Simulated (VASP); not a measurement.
**From an unnamed-code input to VASP: MgGeP2 (distorted II-IV-V2 ordering on zincblende lattice)**

Unnamed-code input

```yaml
crystal:
  lattice:
    - [1.9533, 1.3061, 6.743]
    - [-1.9491, 1.321, 6.7392]
    - [0.015, -2.1103, 6.6514]
  atoms:
    - { symbol: Mg, position: [0.9945, 0.0341, 0.9922] }
    - { symbol: Ge, position: [0.518, 0.4654, 0.5099] }
    - { symbol: P, position: [0.323, 0.4456, 0.3967] }
    - { symbol: P, position: [0.8775, 0.8749, 0.8907] }
kpoints:
  mp_grid: { grid: [6, 6, 6] }
hamiltonian:
  xc: lda
scf:
  occupations: { method: fermi_dirac, width: 0.02 }
  n_extra_bands: 5
output:
  forces: true
  stress: true
  eigenvalues: true
```

Write VASP inputs for this cell and level of theory.



INCAR

```
PREC = Accurate
LREAL = .FALSE.
LASPH = .TRUE.
ISMEAR = -1
NELM = 120
LCHARG = .FALSE.
SIGMA = 0.02
LWAVE = .FALSE.
IBRION = -1
NBANDS = 21
GGA = CA
NSW = 0
ENCUT = 520
EDIFF = 1E-7
ISIF = 2
```

KPOINTS

```
KPOINTS created by Atomic Simulation Environment
0
Gamma
6 6 6
0 0 0
```

POSCAR

```
Mg Ge P
 1.0000000000000000
     1.9533000000000000    1.3061000000000000    6.7430000000000003
    -1.9491000000000001    1.3210000000000000    6.7392000000000003
     0.0150000000000000   -2.1103000000000001    6.6513999999999998
 Mg  Ge  P
   1   1   2
Cartesian
  1.8909755400000001 -0.7498771099999999 13.5352393000000006
  0.1123467600000000  0.2153112300000000 10.0208465400000009
 -0.2316525599999999  0.1733518899999999  7.8195869000000009
  0.0221136599999999  0.4222014400000000 17.7375105600000005
```

VASP ran with the recommended LDA PAW datasets (26 valence electrons in the cell). Other inputs would serve too.

|  | unnamed code | VASP |
| --- | --- | --- |
| gap between bands v and c on the k mesh | -0.41 eV (bands overlap: a metal) | -0.40 eV (bands overlap: a metal) |
| least direct gap on the k mesh | 0.21 eV | 0.20 eV |
| pressure | -1.9 GPa | -2.2 GPa |
| largest force | 0.98 eV/Å | 0.99 eV/Å |

Each program uses its own PAW datasets. VASP's cell holds 26 valence electrons and the unnamed code's 34. LDA means the Perdew–Zunger form with relativistic exchange in VASP and the Perdew–Wang form in the unnamed code. The unnamed code's stress includes a Pulay correction; VASP's doesn't.

Run time: the LDA single point behind this (4 atoms in its input) needed 12 min of wall time on one MPI rank of Intel Xeon Platinum 8488C. Command: `mpirun -np 1 vasp_std`. The host was shared with other jobs, which can slow a run.
